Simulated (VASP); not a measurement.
Gap of InAs–AlAs alloys in 16-atom cells, x being the share of AlAs; each cell is relaxed with PBE and its gap taken from mBJ (TB09) in VASP (PAW), on the k-mesh of the cell's folded zone, which can miss an indirect minimum and then reads high; PBE's lattice is too wide, which lowers direct gaps. Up to two random arrangements are averaged for each x, so ordering effects are part of the numbers. Spin-orbit coupling is left out.

```tsv
x	gap (eV)
0	0.355
0.125	0.569
0.375	1.024
0.5	1.288
0.625	1.546
0.75	1.770
0.875	2.145
1	2.229
```

Fit E(x) = (1 − x)E(0) + xE(1) − b x(1 − x) and predict the gap at x = 0.25.

Least squares over the inner rows gives b = -0.05 eV, and so 0.824 − -0.05 × 0.1875 = 0.83 eV. The run gave 0.87 eV, +0.04 eV from the curve. InAs has a direct gap and AlAs an indirect one, so the curve spans a crossover between two conduction-band minima: this b only describes the lowest gap over the whole range and isn't the bowing of the direct gap.

Runs of the series that failed, ran out of time, didn't relax or are held back are left out.
